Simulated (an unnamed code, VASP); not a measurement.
# Ta (Ta wire along [100], 3 atoms a period) in two plane-wave programs, part 2 of 2

Aim: how closely do two programs agree when they are given the same cell, functional and k mesh? Of the first pair: The structure shown is the start of the unnamed-code relaxation below; VASP solves that cell, so the two are compared at the walk's first step.

VASP 6.6.1 and the unnamed code.

So far: Set-up; the unnamed code: relaxation, PBE; VASP: single point, PBE, start cell, pair 1.

**3. VASP: single point, PBE, start cell, pair 1 (continued)**

Level of this step: PBE; plane waves and PAW (Ta_pv) (VASP).

Numbers of over 12 decimals in the logs are rounded to 6 here.

OUTCAR, selected parts (step 3):

```text
ion  position               nearest neighbor table
   1  0.500  0.402  0.000-   2 2.88   3 2.88   2 2.88   3 2.88
   2  0.336  0.598  0.500-   1 2.88   1 2.88   3 3.32
   3  0.664  0.598  0.500-   1 2.88   1 2.88   2 3.32

  LATTYP: Found a simple orthorhombic cell.
 ALAT       =     3.3200000000
 B/A-ratio  =     2.5481927711
 C/A-ratio  =     3.0481927711

 Subroutine GETGRP returns: Found  4 space group operations
 (whereof  4 operations were pure point group operations)

The static configuration has the point symmetry C_2v.

 Found     13 irreducible k-points:

   k-points           NKPTS =     13   k-points in BZ     NKDIM =     13   number of bands    NBANDS=     22

   dimension x,y,z NGX =    70 NGY =   56 NGZ =   24
   dimension x,y,z NGXF=   140 NGYF=  112 NGZF=   48

   ENCUT  =  400.0 eV  29.40 Ry    5.42 a.u.  16.50 13.80  5.41*2*pi/ulx,y,z

   NELECT =      33.0000    total number of electrons

 k-points in reciprocal lattice and weights: Automatic mesh
   0.00000000  0.00000000  0.00000000       0.040
   0.00000000  0.00000000  0.04000000       0.080
   0.00000000  0.00000000  0.08000000       0.080
   0.00000000  0.00000000  0.12000000       0.080
   0.00000000  0.00000000  0.16000000       0.080
   0.00000000  0.00000000  0.20000000       0.080
   0.00000000  0.00000000  0.24000000       0.080
   0.00000000  0.00000000  0.28000000       0.080
   0.00000000  0.00000000  0.32000000       0.080
   0.00000000  0.00000000  0.36000000       0.080
   0.00000000  0.00000000  0.40000000       0.080
   0.00000000  0.00000000  0.44000000       0.080
   0.00000000  0.00000000  0.48000000       0.080

 average (electrostatic) potential at core
       1 -44.9731       2 -45.2971       3 -45.2971

 E-fermi :  -1.6484

 k-point     1 :       0.0000    0.0000    0.0000
  band No.  band energies     occupation
    ...
     13      -3.2538      2.00000
     14      -2.1666      1.99994
     15      -2.1331      1.99988
     16      -1.7233      1.63461
     17      -1.6329      0.84647
     18      -1.3823      0.00972
     19      -1.3483      0.00494
     20      -1.0266      0.00001
     21      -0.9461      0.00000
     22      -0.7304      0.00000

 k-point     2 :       0.0000    0.0000    0.0400
  band No.  band energies     occupation
    ...
     12      -4.4664      2.00000
     13      -3.2514      2.00000
     14      -2.1618      1.99993
     15      -2.1618      1.99993
     16      -1.9145      1.99028
     17      -1.4316      0.02584
     18      -1.4276      0.02390
     19      -1.2844      0.00138
     20      -1.0590      0.00002
     21      -0.9464      0.00000
    ...

 k-point     3 :       0.0000    0.0000    0.0800
  band No.  band energies     occupation
    ...
     12      -4.3537      2.00000
     13      -3.2458      2.00000
     14      -2.2434      1.99999
     15      -2.2103      1.99997
     16      -2.0577      1.99944
     17      -1.4631      0.04802
     18      -1.2215      0.00039
     19      -1.1879      0.00020
     20      -1.1381      0.00007
     21      -0.9409      0.00000
    ...

  Total      -11.7960145     -5.3771127    -15.3944042      0.0000000      0.0000000      0.0000000
  in kB      -66.4900900    -30.3089408    -86.7729793      0.0000000      0.0000000      0.0000000
  external PRESSURE =     -61.1906700 kB  Pullay stress =       0.0000000 kB

  energy-cutoff  :      400.00
  volume of cell :      284.24
      direct lattice vectors                 reciprocal lattice vectors
    10.120000000  0.000000000  0.000000000     0.098814229  0.000000000  0.000000000
     0.000000000  8.460000000  0.000000000     0.000000000  0.118203310  0.000000000
     0.000000000  0.000000000  3.320000000     0.000000000  0.000000000  0.301204819

 POSITION                                       TOTAL-FORCE (eV/Angst)
 -----------------------------------------------------------------------------------
      5.06000      3.40000      0.00000         0.000000      3.016931      0.000000
      3.40000      5.06000      1.66000         3.493550     -1.508465      0.000000
      6.72000      5.06000      1.66000        -3.493550     -1.508465      0.000000
 -----------------------------------------------------------------------------------
    total drift:                               -0.000000     -0.000485     -0.000000

  FREE ENERGIE OF THE ION-ELECTRON SYSTEM (eV)
  ---------------------------------------------------
  free  energy   TOTEN  =       -24.8108302737 eV

  energy  without entropy=      -24.7385996138  energy(sigma->0) =      -24.77471494

 total charge
# of ion       s       p       d       tot
------------------------------------------
    1        0.394   6.045   2.208   8.647
    2        0.394   5.991   2.183   8.568
    3        0.394   5.991   2.183   8.568
--------------------------------------------------
tot          1.181  18.027   6.574  25.783

[... 3 further parts left out ...]
```

This run has no spin polarisation. Its electron count is odd, so without a moment it is a metal by construction.

**4. Comparison**

Known differences besides the potentials themselves: the data sets hold 39 valence electrons in the unnamed code (on its default PAW (the set named soft_2) files) and 33 in VASP; the cutoff is 420 eV in the unnamed code and 400 eV in VASP. Total energies have different zeros and are not compared.

Forces (eV/Å; atoms numbered as in POSCAR):

```tsv
atom	unnamed code x, y, z	VASP x, y, z
Ta1	0.000, 3.005, 0.000	0.000, 3.017, 0.000
Ta2	3.479, -1.503, 0.000	3.494, -1.508, 0.000
Ta3	-3.479, -1.503, 0.000	-3.494, -1.508, 0.000
```

The forces differ by 8.4 meV/Å r.m.s., which is 0.4 % of the r.m.s. force of 2.057 eV/Å (both taken over all components).

**5. The unnamed code: relaxation, PBE**

This run makes the geometry at which the two programs are then compared. The cell compared in this pair holds 260.59 Å³, against 284.24 Å³ for the pair before.

The structure compared here is the end of the unnamed-code relaxation.

This is the run of step 2 again, met here at its other cell.

**6. VASP: single point, PBE, cell relaxed in part, pair 2**

The same cell, functional, mesh and smearing now go to VASP, with its own data sets.

INCAR

```
SYSTEM = Ta
PREC = Accurate
ENCUT = 500
EDIFF = 1E-06
NELM = 120
ISMEAR = -1
SIGMA = 0.05
LREAL = .FALSE.
ALGO = Normal
GGA = PE
NBANDS = 22
LASPH = .TRUE.
LORBIT = 11
LWAVE = .FALSE.
LCHARG = .FALSE.
ISIF = 2
GGA_COMPAT = .FALSE.
```

POSCAR

```
Ta
1.0
   10.1200000000      0.0000000000      0.0000000000
    0.0000000000      8.4600000000      0.0000000000
    0.0000000000      0.0000000000      3.0437592665
Ta
3
Direct
    0.5000000000      0.3937896660      0.0000000000
    0.3777231268      0.6021595405      0.5000000000
    0.6222768732      0.6021595405      0.5000000000
```

KPOINTS

```
Automatic mesh
0
Gamma
1 1 25
0 0 0
```

The projector-augmented-wave data sets are Ta_pv (PBE family, release 64).

Launch:

```console
mpirun -np 1 vasp_std
```

What it wrote:

```text
[... set-up lines as in an earlier step ...]
 entering main loop
       N       E                     dE             d eps       ncg     rms          rms(c)
DAV:   1     0.178716181667E+03    0.17872E+03   -0.17162E+04   820   0.113E+03
DAV:   2    -0.171741251620E+02   -0.19589E+03   -0.18670E+03   644   0.269E+02
DAV:   3    -0.312943443570E+02   -0.14120E+02   -0.12979E+02   774   0.548E+01
DAV:   4    -0.319660111622E+02   -0.67167E+00   -0.64758E+00   786   0.979E+00
[...]
DAV:  15    -0.276380772750E+02   -0.26255E-03   -0.10610E-04   584   0.468E-02    0.879E-03
DAV:  16    -0.276381023463E+02   -0.25071E-04   -0.21006E-05   570   0.271E-02    0.537E-03
DAV:  17    -0.276381024109E+02   -0.64599E-07   -0.38517E-06   674   0.108E-02
   1 F= -.27638102E+02 E0= -.27622337E+02  d E =-.315305E-01
```

OUTCAR, selected parts (step 6):

```text
  Total       -0.0185923     -0.0073922      0.0388557      0.0000000      0.0000000      0.0000000
  in kB       -0.1143093     -0.0454487      0.2388931      0.0000000      0.0000000      0.0000000
  external PRESSURE =       0.0263784 kB  Pullay stress =       0.0000000 kB

 POSITION                                       TOTAL-FORCE (eV/Angst)
 -----------------------------------------------------------------------------------
      5.06000      3.33146      0.00000         0.000000     -0.017620     -0.000000
      3.82256      5.09427      1.52188        -0.031468      0.008810     -0.000000
      6.29744      5.09427      1.52188         0.031468      0.008810      0.000000
 -----------------------------------------------------------------------------------
    total drift:                               -0.000000      0.000666      0.000000

  FREE ENERGIE OF THE ION-ELECTRON SYSTEM (eV)
  ---------------------------------------------------
  free  energy   TOTEN  =       -27.6381024109 eV

  energy  without entropy=      -27.6065718964  energy(sigma->0) =      -27.62233715

[... 1 part as in an earlier step ...]

[... 2 further parts left out ...]
[key lines of the parts left out:]
E-fermi :  -1.4439
```

**7. Side by side**

What differs besides the data sets and the points named for the pairs above, as far as they apply: the data sets hold 39 valence electrons in the unnamed code (on its default PAW (the set named soft_2) files) and 33 in VASP; the cutoff is 420 eV in the unnamed code and 500 eV in VASP; the unnamed code's pressure holds a Pulay correction, VASP's none. Total energies have different zeros and are not compared.

The two programs side by side:

```tsv
quantity	unnamed code	VASP	difference
pressure (GPa)	-0.02	0.00	-0.02
```

The largest component of a force difference here is 31 meV/Å.

**8. Outcome**

```
r.m.s. force difference (single point, PBE, start cell, pair 1)           : 0.41 % of the r.m.s. force
r.m.s. force difference (single point, PBE, cell relaxed in part, pair 2) : 16 meV/Å
```

**Reading.** The r.m.s. force difference is 16 meV/Å (single point, PBE, cell relaxed in part, pair 2), beyond the 12 meV/Å picked in this series as the mark of a large difference. The data sets hold unlike numbers of valence electrons (39 in the unnamed code and 33 in VASP), so part of the differences may come from the potentials. What causes the difference of the single point, PBE, cell relaxed in part, pair 2 pair stays open here. Such differences can come from data sets, numerical settings and the points named under the comparisons, not from the functional's error against experiment.

[Lines on the potential files, build, host, timing and source positions are cut from VASP's logs without a mark.]

[Logs are printed without paths, hosts, clocks, repeated set-up lines and the standing remarks that a program may print on its own settings, such as how far it seeks lower states.]

[Hosts, paths, dates, database ids (printed as entryN), source tags and the programs' standing remarks are cut or masked in the printed files.]

[VASP runs that did not converge can be left out without a line of their own.]
